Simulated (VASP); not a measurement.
# VNH₂Cl₂O: screened Coulomb integrals of an active space by constrained RPA

VNH₂Cl₂O, molecule in box, 7 atoms in the cell. PBE, constrained RPA for the effective Coulomb interaction; PAW potentials N_GW, V_sv_GW, O_GW, Cl_GW, H_GW (PBE set).

Room added around the molecule (Å): 8; Target states: HOMO-1 to LUMO+1; Empty bands asked for: 419; Cutoff of the response function (eV): 80.

## Input

INCAR.step1:
```
ENCUT = 420
PREC = Accurate
ISMEAR = -1
SIGMA = 0.02
LASPH = T
EDIFF = 1E-7
GGA = PE
ALGO = Normal
NELM = 150
LWAVE = T
LCHARG = F
```

INCAR.step2, as INCAR.step1 but for:
```
- NELM = 150
+ NELM = 40
+ NELMIN = 12
+ NBANDS = 439
+ LOPTICS = T
```

INCAR.step3:
```
SYSTEM = VH2NCl2O
  ENCUT = 420
  PREC = Accurate
  ISMEAR = -1
  SIGMA = 0.02
  LASPH = .True.
  GGA = PE
  ALGO = CRPA
  NBANDS = 440
  ENCUTGW = 80
  PRECFOCK = Fast
  LOCALIZED_BASIS = BLOCH
  LWAVE = .False.
  LCHARG = .False.
  NCRPA_BANDS = 19 20 21 22
  NTARGET_STATES = 19 20 21 22
```

KPOINTS:
```
k-points
0
Gamma
  1 1 1
```

POSCAR:
```
VH2NCl2O
1.0
   10.6400000000      0.0000000000      0.0000000000
    0.0000000000     11.0700000000      0.0000000000
    0.0000000000      0.0000000000     11.8200000000
N V O Cl H
1 1 1 2 2
Direct
    0.4599295200      0.5791598900      0.5800338500
    0.5224389200      0.4786720900      0.4750676800
    0.6241306400      0.4059981900      0.5384771600
    0.3758693600      0.3614092100      0.4133502500
    0.6038298900      0.5815447200      0.3385786800
    0.3904558300      0.6385907900      0.5619373900
    0.4882283800      0.5836133600      0.6614213200
```

Commands (each step's output is kept before the next begins):
```
cat potpaw_PBE.64/N_GW/POTCAR potpaw_PBE.64/V_sv_GW/POTCAR potpaw_PBE.64/O_GW/POTCAR potpaw_PBE.64/Cl_GW/POTCAR potpaw_PBE.64/H_GW/POTCAR > POTCAR
cp INCAR.step1 INCAR
mpirun -np 4 vasp_std > vasp.out
cp INCAR.step2 INCAR
mpirun -np 4 vasp_std > vasp.out
cp INCAR.step3 INCAR
mpirun -np 4 vasp_std > vasp.out
```

## Result

- Screened Coulomb integral, mean over all pairs of target states (eV): 6.23
- Bare Coulomb integral, mean over all pairs (eV): 8.88
- Screened exchange between different states, mean (eV): 0.23
- Bare exchange between different states, mean (eV): 0.44

Target levels:

| Band | Energy (eV) | Occupation |
|---|---|---|
| 19 | -7.21 | 1.00 |
| 20 | -6.87 | 1.00 |
| 21 | -3.74 | 0.00 |
| 22 | -3.33 | 0.00 |

Screened density-density integrals (eV):

| Band | 19 | 20 | 21 | 22 |
|---|---|---|---|---|
| 19 | 6.69 | 5.56 | 5.83 | 5.58 |
| 20 | 5.56 | 6.54 | 5.81 | 6.14 |
| 21 | 5.83 | 5.81 | 7.53 | 6.75 |
| 22 | 5.58 | 6.14 | 6.75 | 7.54 |

Screened exchange integrals (eV):

| Band | 19 | 20 | 21 | 22 |
|---|---|---|---|---|
| 19 | 6.69 | 0.15 | 0.15 | 0.05 |
| 20 | 0.15 | 6.54 | 0.15 | 0.54 |
| 21 | 0.15 | 0.15 | 7.53 | 0.36 |
| 22 | 0.05 | 0.54 | 0.36 | 7.54 |

Bare density-density integrals (eV):

| Band | 19 | 20 | 21 | 22 |
|---|---|---|---|---|
| 19 | 8.74 | 6.55 | 6.96 | 6.43 |
| 20 | 6.55 | 8.82 | 7.14 | 7.90 |
| 21 | 6.96 | 7.14 | 14.16 | 13.15 |
| 22 | 6.43 | 7.90 | 13.15 | 14.04 |

VASP 6.6.1 took 190 s on 4 cores (AMD EPYC 9R45 (Zen 5)), a shared host.
